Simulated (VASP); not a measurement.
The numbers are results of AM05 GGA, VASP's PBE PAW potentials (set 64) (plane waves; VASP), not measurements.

VASP ran on this input.

INCAR:
```
# general
SYSTEM  = HfS2
PREC    = Accurate
ENCUT   = 520   # plane-wave cut-off (eV)
LREAL   = F   # projection in real space or not
LASPH   = T   # aspherical one-centre terms

# electronic loop
EDIFF   = 1E-7
NELM    = 100   # most electronic steps
ALGO    = Normal
LMAXMIX = 6

# smearing
ISMEAR  = 0   # Gaussian
SIGMA   = 0.05   # width (eV)

# functional
GGA     = AM   # AM05

# ions
IBRION  = 2   # conjugate gradients
NSW     = 30   # most ionic steps
ISIF    = 4   # ions and shape, fixed volume
EDIFFG  = -0.01

# output
LWAVE   = F
LCHARG  = F
```

**POSCAR**
```
HfS2
1.0
  1.7996704694  -3.1171204798   0.0000000000
  1.7996704694   3.1171204798   0.0000000000
  0.0000000000   0.0000000000   6.5860922295
Hf S
1 2
Cart
  1.7996704694  -3.1171204798   0.0000000000
  1.7996704694   1.0390422380   1.4385846339
  1.7996704694  -1.0390422380   5.1475075956
```

File KPOINTS:
```
Automatic mesh
0
Gamma
7 7 4
0 0 0
```

POTCAR, in this order: Hf_pv S (PBE.64 set). Program: vasp_std.

What will the output report for the number of irreducible k-points (NKPTS), largest plane-wave count, number of space-group operations, FFT grid (NGX, NGY, NGZ)?

```yaml
number of irreducible k-points (NKPTS): 28
largest_plane_wave_count: 2006
number_of_space_group_operations: 12
FFT grid (NGX, NGY, NGZ): 28 × 28 × 50
```

The compound is HfS2 in the 1T layered structure. This run relaxes it. Symmetry was kept, so distortions that lower it aren't found.
